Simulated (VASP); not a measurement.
# Cu5C2 in VASP: further runs

The runs below take Cu5C2 through single point, with vdW-DF, vdW-DF2.

Program: VASP 6.6.1. These are calculated values, not measurements. Logs are shortened: lines on timing, memory, paths and dates and some standing lists are left out, and cuts for length are marked.

### 1 The structure

The cell holds a slab with vacuum, 7 atoms: a = 2.556 Å, b = 2.556 Å, c = 23.948 Å, α = 90.00°, β = 90.00°, γ = 120.00°.

The cell was built by a generator and needn't be a form met in nature.

### 2 Single point, vdW-DF

Contents of INCAR:

```
SYSTEM = Cu5C2
PREC = Accurate
ENCUT = 520
EDIFF = 1E-6
ISMEAR = -1
SIGMA = 0.05
LREAL = .FALSE.
LASPH = .TRUE.
NELM = 60
ALGO = Fast
ISIF = 2
LWAVE = .FALSE.
LCHARG = .TRUE.
GGA = RE
LUSE_VDW = .TRUE.
AGGAC = 0.0
LELF = .TRUE.
LVHAR = .TRUE.
LVACPOTAV = .TRUE.
NBANDS = 40
```

Contents of KPOINTS:

```
Automatic mesh
0
G
  12 12 1
  0 0 0
```

Contents of POSCAR:

```
Cu5C2
1.0
    2.5560000000      0.0000000000      0.0000000000
   -1.2780000000      2.2135609321      0.0000000000
    0.0000000000      0.0000000000     23.9480000000
Cu C
5 2
Direct
    0.0000000000      0.0000000000      0.2714214131
    0.3333333333      0.6666666667      0.3585685652
    0.6666666667      0.3333333333      0.4457157174
    0.0000000000      0.0000000000      0.5328628696
    0.3333333333      0.6666666667      0.6200100217
    0.3333333333      0.6666666667      0.7285785869
    0.6666666667      0.3333333333      0.7285785869
```

Potentials or basis: VASP PAW PBE potentials, release 64 (Cu, C).

Run with:

```console
$ cat potpaw_PBE.64/Cu/POTCAR potpaw_PBE.64/C/POTCAR > POTCAR
$ mpirun -np 1 vasp_std > vasp.out
```

OUTCAR:

```text
SYSTEM = Cu5C2
   PREC = Accurate
   ENCUT = 520
   EDIFF = 1E-6
   ISMEAR = -1
   LREAL = .FALSE.
   LASPH = .TRUE.
   NELM = 60
   ISIF = 2
   GGA = RE

 ion  position               nearest neighbor table
   1  0.000  0.000  0.271-   2 2.56   2 2.56   2 2.56
   2  0.333  0.667  0.359-   1 2.56   1 2.56   1 2.56   3 2.56   3 2.56   3 2.56
   3  0.667  0.333  0.446-   2 2.56   4 2.56   2 2.56   4 2.56   4 2.56   2 2.56
   4  0.000  0.000  0.533-   5 2.56   5 2.56   5 2.56   3 2.56   3 2.56   3 2.56
   5  0.333  0.667  0.620-   4 2.56   4 2.56   4 2.56
   6  0.333  0.667  0.729-   7 1.48   7 1.48   7 1.48
   7  0.667  0.333  0.729-   6 1.48   6 1.48   6 1.48

  LATTYP: Found a hexagonal cell.
 ALAT       =     2.5560000000
 C/A-ratio  =     9.3693270736

  Lattice vectors:

 A1 = (   2.5560000000,   0.0000000000,   0.0000000000)
 A2 = (  -1.2780000000,   2.2135609321,   0.0000000000)
 A3 = (   0.0000000000,   0.0000000000,  23.9480000000)

Analysis of symmetry for initial positions (statically):
=====================================================================
 Subroutine PRICEL returns:
 Original cell was already a primitive cell.

 Routine SETGRP: Setting up the symmetry group for a
 hexagonal supercell.

 Subroutine GETGRP returns: Found  6 space group operations
 (whereof  6 operations were pure point group operations)
 out of a pool of 24 trial point group operations.

The static configuration has the point symmetry C_3v.

Analysis of symmetry for dynamics (positions and initial velocities):
=====================================================================
 Subroutine PRICEL returns:
 Original cell was already a primitive cell.

 Routine SETGRP: Setting up the symmetry group for a
 hexagonal supercell.

 Subroutine GETGRP returns: Found  6 space group operations
 (whereof  6 operations were pure point group operations)
 out of a pool of 24 trial point group operations.

The dynamic configuration has the point symmetry C_3v.

 Subroutine INISYM returns: Found  6 space group operations
 (whereof  6 operations are pure point group operations),
 and found     1 'primitive' translations

----------------------------------------------------------------------------------------

                                     Primitive cell

  volume of cell :     135.4945

  direct lattice vectors                    reciprocal lattice vectors
     2.556000000  0.000000000  0.000000000     0.391236307  0.225880387  0.000000000
    -1.278000000  2.213560932  0.000000000     0.000000000  0.451760774  0.000000000
     0.000000000  0.000000000 23.948000000     0.000000000  0.000000000  0.041757140

  length of vectors
     2.556000000  2.556000000 23.948000000     0.451760774  0.451760774  0.041757140

  position of ions in fractional coordinates (direct lattice)
     0.000000000  0.000000000  0.271421413
     0.333333333  0.666666667  0.358568565
     0.666666667  0.333333333  0.445715717
     0.000000000  0.000000000  0.532862870
     0.333333333  0.666666667  0.620010022
     0.333333333  0.666666667  0.728578587
     0.666666667  0.333333333  0.728578587

  ion indices of the primitive-cell ions
   primitive index   ion index
                 1           1
                 2           2
                 3           3
                 4           4
                 5           5
                 6           6
                 7           7

----------------------------------------------------------------------------------------

 KPOINTS: Automatic mesh

Automatic generation of k-mesh.
 Grid dimensions read from file:
 generate k-points for:   12   12    1

 Generating k-lattice:

  Cartesian coordinates                     Fractional coordinates (reciprocal lattice)
     0.032603026  0.018823366  0.000000000     0.083333333  0.000000000  0.000000000
     0.000000000  0.037646731  0.000000000     0.000000000  0.083333333  0.000000000
     0.000000000  0.000000000  0.041757140     0.000000000  0.000000000  1.000000000

  Length of vectors
     0.037646731  0.037646731  0.041757140

  Shift w.r.t. Gamma in fractional coordinates (k-lattice)
     0.000000000  0.000000000  0.000000000

 Subroutine IBZKPT returns following result:
 ===========================================

 Found     19 irreducible k-points:

 Following reciprocal coordinates:
            Coordinates               Weight
  0.000000  0.000000  0.000000      1.000000
  0.083333 -0.000000  0.000000      6.000000
  0.166667  0.000000  0.000000      6.000000
  0.250000  0.000000  0.000000      6.000000
  0.333333  0.000000  0.000000      6.000000
  0.416667  0.000000  0.000000      6.000000
[... 11 lines left out ...]
  0.333333  0.250000  0.000000     12.000000
  0.333333  0.333333  0.000000      2.000000
   k-points           NKPTS =     19   k-points in BZ     NKDIM =     19   number of bands    NBANDS=     40
   number of dos      NEDOS =    301   number of ions     NIONS =      7
   total plane-waves  NPLWV =  72000
   dimension x,y,z NGX =    20 NGY =   20 NGZ =  180
   dimension x,y,z NGXF=    40 NGYF=   40 NGZF=  360
   ions per type =               5   2
   NGX,Y,Z   is equivalent  to a cutoff of  13.01, 13.01, 12.50 a.u.
   NGXF,Y,Z  is equivalent  to a cutoff of  26.02, 26.02, 24.99 a.u.
 SYSTEM =  Cu5C2
   PREC   = accura    normal or accurate (medium, high low for compatibility)
   ISTART =      0    job   : 0-new  1-cont  2-samecut
   ICHARG =      2    charge: 1-file 2-atom 10-const
   ISPIN  =      1    spin polarized calculation?
   LNONCOLLINEAR =      F non collinear calculations
   LSORBIT =      F    spin-orbit coupling
   LASPH  =      T    aspherical Exc in radial PAW
   ENCUT  =  520.0 eV  38.22 Ry    6.18 a.u.   4.75  4.75 44.53*2*pi/ulx,y,z
   NELM   =     60;   NELMIN=  2; NELMDL= -5     # of ELM steps
   EDIFF  = 0.1E-05   stopping-criterion for ELM
   LREAL  =      F    real-space projection
   EDIFFG = 0.1E-04   stopping-criterion for IOM
   NSW    =      0    number of steps for IOM
   IBRION =     -1    ionic relax: 0-MD 1-quasi-New 2-CG
   NFREE  =      0    steps in history (QN), initial steepest desc. (CG)
   ISIF   =      2    stress and relaxation
   ISYM   =      2    0-nonsym 1-usesym 2-fastsym
   POTIM  = 0.5000    time-step for ionic-motion
   TEBEG  =    0.0;   TEEND  =   0.0 temperature during run
   PSTRESS=    0.0 pullay stress
   NELECT =      63.0000    total number of electrons
   NUPDOWN=      -1.0000    fix difference up-down
   EMIN   =  10.00;   EMAX   =-10.00  energy-range for DOS
   EFERMI =   0.00;   METHOD = LEGACY
   ISMEAR =    -1;   SIGMA  =   0.05  broadening in eV -4-tet -1-fermi 0-gaus
   EFERMI_NEDOS =   21; number of points for ismear=-14 and -15
   IALGO  =     68    algorithm
   IMIX   =      4    mixing-type and parameters
     AMIX     =   0.40;   BMIX     =  1.00
     AMIX_MAG =   1.60;   BMIX_MAG =  1.00
  volume/ion in A,a.u.               =      19.36       130.62
  Fermi-wavevector in a.u.,A,eV,Ry     =   1.268278  2.396698 21.885370  1.608529
  Thomas-Fermi vector in A             =   2.401381
   LORBIT       =      0    0 simple, 1 ext, 2 COOP (PROOUT), +10 PAW based schemes
   GGA     = RE    functional components
   LHFCALC =     F    Hartree Fock is set to
   AEXX    =    0.0000 exact exchange contribution
   IVDW_NL    =     1    kernel type
   BPARAM     = 6.3000
   IVDW    =     0    specifies the selected vdW correction
   LEPSILON=     F    determine dielectric tensor
   LRPA    =     F    only Hartree local field effects (RPA)
 non-spin polarized calculation
 RMM-DIIS sequential band-by-band and
  energy-cutoff  :      520.00
  volume of cell :      135.49
 maximum number of plane-waves:      3689
 NGX is ok and might be reduce to    20
   NGX =  9   NGY =  9   NGZ = 89

 number of electron      63.0000007 magnetization

 Free energy of the ion-electron system (eV)
  ---------------------------------------------------
  ext. energy  EPLUGINS =         0.00000000
  ---------------------------------------------------
  free energy    TOTEN  =       -14.27326323 eV

  energy without entropy =      -14.25443153  energy(sigma->0) =      -14.26384738

 E-fermi :   2.2153     XC(G=0):  -7.6855

 val. band max:        2.2090225034   @ k =   0.1667   0.1667   0.0000
 cond. band min:       2.2956163624   @ k =   0.2500   0.0833   0.0000
 fundamental gap:      0.0865938590
 Fermi energy:         2.2152959754

 k-point     1 :       0.0000    0.0000    0.0000
  band No.  band energies     occupation
      1     -17.4569      2.00000
      2      -6.8431      2.00000
      3      -6.4098      2.00000
      4      -5.6664      2.00000
      5      -4.4328      2.00000
      6      -3.3217      2.00000
[... 32 lines left out ...]
     39       8.9413      0.00000
     40       8.9481      0.00000

 k-point     2 :       0.0833   -0.0000    0.0000
  band No.  band energies     occupation
      1     -17.3033      2.00000
      2      -6.6255      2.00000
      3      -6.2085      2.00000
      4      -5.4637      2.00000
      5      -4.2363      2.00000
      6      -3.1459      2.00000
[... 32 lines left out ...]
     39       8.9843      0.00000
     40       9.5620      0.00000

 k-point     3 :       0.1667    0.0000    0.0000
  band No.  band energies     occupation
      1     -16.8446      2.00000
      2      -5.9914      2.00000
      3      -5.6177      2.00000
      4      -4.8750      2.00000
      5      -4.0839      2.00000
      6      -3.6883      2.00000
[... 638 lines left out ...]
  band No.  band energies     occupation
      1     -12.2006      2.00000
      2     -10.3854      2.00000
      3      -7.7960      2.00000
      4      -2.0599      2.00000
      5      -2.0441      2.00000
      6      -1.8981      2.00000
[... 32 lines left out ...]
     39       8.8895      0.00000
     40       9.3761      0.00000

 k-point    19 :       0.3333    0.3333    0.0000
  band No.  band energies     occupation
      1     -11.1102      2.00000
      2     -11.0934      2.00000
      3      -8.4807      2.00000
      4      -1.8305      2.00000
      5      -1.8091      2.00000
      6      -1.7758      2.00000
[... 32 lines left out ...]
     39       8.2093      0.00000
     40       8.8820      0.00000

------------------------ aborting loop because EDIFF is reached ----------------------------------------

  FORCE on cell =-STRESS in cart. coord.  units (eV):
  Direction    XX          YY          ZZ          XY          YZ          ZX
  --------------------------------------------------------------------------------------
  -------------------------------------------------------------------------------------
  Total       -0.4565327     -0.4565327      3.1413489      0.0000000     -0.0000000      0.0000000
  in kB       -5.3983481     -5.3983481     37.1454116      0.0000000     -0.0000000      0.0000000
  external PRESSURE =       8.7829051 kB  Pullay stress =       0.0000000 kB

 VOLUME and BASIS-vectors are now :
 -----------------------------------------------------------------------------
  energy-cutoff  :      520.00
  volume of cell :      135.49
      direct lattice vectors                 reciprocal lattice vectors
     2.556000000  0.000000000  0.000000000     0.391236307  0.225880387  0.000000000
    -1.278000000  2.213560932  0.000000000     0.000000000  0.451760774  0.000000000
     0.000000000  0.000000000 23.948000000     0.000000000  0.000000000  0.041757140

 POSITION                                       TOTAL-FORCE (eV/Angst)
 -----------------------------------------------------------------------------------
      0.00000      0.00000      6.50000         0.000000     -0.000000     -0.309655
     -0.00000      1.47571      8.58700         0.000000     -0.000000      0.021452
      1.27800      0.73785     10.67400        -0.000000      0.000000      0.025781
      0.00000      0.00000     12.76100         0.000000     -0.000000      0.063868
     -0.00000      1.47571     14.84800        -0.000000      0.000000     -0.188453
     -0.00000      1.47571     17.44800         0.000000     -0.000000      0.107777
      1.27800      0.73785     17.44800         0.000000     -0.000000      0.279230
 -----------------------------------------------------------------------------------
    total drift:                                0.000003     -0.000001     -0.001686

  FREE ENERGIE OF THE ION-ELECTRON SYSTEM (eV)
  ---------------------------------------------------
  free  energy   TOTEN  =       -14.2732632266 eV

  energy  without entropy=      -14.2544315309  energy(sigma->0) =      -14.26384738

Total vdW correction in eV:     11.9271822
```

Run time: 5.1 min. Hardware: 1 thread of Intel Xeon 6975P-C (Granite Rapids), shared host; peak memory 0.66 GiB.

What came out:

* Free energy: -14.2733 eV
* Largest force: 0.310 eV/Å
* Band gap on the k mesh: none (metal or under the smearing width)

Forces in eV/Å, atoms in the order of the input:
```
Cu   0.000  0.000 -0.310
Cu   0.000  0.000  0.021
Cu   0.000  0.000  0.026
Cu   0.000  0.000  0.064
Cu   0.000  0.000 -0.188
C    0.000  0.000  0.108
C    0.000  0.000  0.279
```

Levels at points of the mesh, in eV from the Fermi level:
| k point | band 30 | band 31 | band 32 | band 33 | band 34 | band 35 |
| --- | --- | --- | --- | --- | --- | --- |
| (0.00, 0.00, 0.00) | -1.87 | -1.87 | -1.73 | -1.73 | -0.76 | 0.42 |
| (0.50, 0.00, 0.00) | -0.51 | 0.16 | 0.74 | 1.20 | 1.55 | 1.81 |

Caveat: the PAW data sets were made with another functional, which shifts forces and pressure a little.

### 3 Single point, vdW-DF2

INCAR: that of step 2 with these lines changed.

```diff
@@ -13,5 +13,6 @@
 LCHARG = .TRUE.
-GGA = RE
+GGA = ML
 LUSE_VDW = .TRUE.
 AGGAC = 0.0
+ZAB_VDW = -1.8867
 LELF = .TRUE.
```

KPOINTS is that of step 2.

POSCAR is that of step 2.

Potentials or basis: VASP PAW PBE potentials, release 64 (Cu, C).

Run with:

```console
$ cat potpaw_PBE.64/Cu/POTCAR potpaw_PBE.64/C/POTCAR > POTCAR
$ mpirun -np 1 vasp_std > vasp.out
```

It took 4.3 min on 1 thread of Intel Xeon 6975P-C (Granite Rapids), shared host; peak memory 0.66 GiB.

The run converged. Its results:

| Quantity | Value |
| --- | --- |
| Free energy | -15.8534 eV |
| Largest force | 0.486 eV/Å |
| Band gap on the k mesh | none (metal or under the smearing width) |

Forces in eV/Å, atoms in the order of the input:
```
Cu   0.000  0.000 -0.486
Cu   0.000  0.000  0.032
Cu   0.000  0.000  0.029
Cu   0.000  0.000  0.044
Cu   0.000  0.000 -0.189
C    0.000  0.000  0.171
C    0.000  0.000  0.399
```

Levels at points of the mesh, in eV from the Fermi level:
```tsv
k point	band 29	band 30	band 31	band 32	band 33	band 34	band 35	band 36
(0.00, 0.00, 0.00)	-2.13	-1.90	-1.90	-1.75	-1.75	-0.77	0.44	2.76
(0.50, 0.00, 0.00)	-1.47	-0.43	0.20	0.77	1.22	1.58	1.82	4.04
```

Caveat: the PAW data sets were made with another functional, which shifts forces and pressure a little.
